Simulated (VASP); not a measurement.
Runs of VASP 6.6.1 on TlB. It takes space group F-43m (No. 216, cubic). The conventional cell has a = 5.825 Å, b = 5.825 Å, c = 5.825 Å, α = 90.00°, β = 90.00°, γ = 90.00°. Tl (site symmetry -43m) is surrounded by 4 B at 2.52 Å. B (site symmetry -43m) has 4 Tl at 2.52 Å as nearest neighbours. The cell was built by a generator and needn't be a form met in nature.

```csv
task,level,cell,cutoff (eV),smearing,target pressure,gap on the mesh (eV),pressure (GPa),relaxed volume (Å³/atom)
relaxation of cell and atoms,SCAN,relaxed,600,gaussian 0.05 eV,-,none,0.0,19.69
relaxation of cell and atoms,PBE,relaxed,600,gaussian 0.05 eV,-,none,-0.1,(a)
relaxation of cell and atoms,PBE,relaxed to 30 GPa,600,fermi-dirac 0.05 eV,30 GPa,none,30.1,-
relaxation of the atoms,r2SCAN,"atoms relaxed from: atoms moved at random, drawn with an rms of 0.02 Å",520,gaussian 0.05 eV,-,none,-7.8,-
single point,PBE,as given,520,fermi-dirac 0.05 eV,-,none,-6.4,-
```

Alike in all rows: potentials or basis VASP PAW PBE potentials, release 64 (Tl_d, B); no spin polarisation; k mesh 8 × 8 × 8.

Task: Estimate the missing entries.

Result: (a) 20.66.

Caveats: the volume moved by over 15 % at a fixed basis, so the end points are rough (some runs); the PAW data sets were made with another functional, which shifts forces and pressure a little (some runs); the cell is relaxed towards a set pressure, so the enthalpy falls and the energy may rise (some runs).

A k mesh can miss the band edges, and the runs leave out spin-orbit coupling on Tl.

A gap of «none» marks a metal or a gap under the smearing width.

Wall times with 2 atoms in the input: PBE single point, 36 s; PBE cell relaxation (2 runs), 94 s to 2.1 min each; SCAN cell relaxation, 4.6 min; r2SCAN relaxation, 18 min. They ran on one MPI rank of various Intel Xeon processors. Launch command: `mpirun -np 1 vasp_std > vasp.out`. This isn't a like-for-like benchmark. The hosts were shared with other jobs.
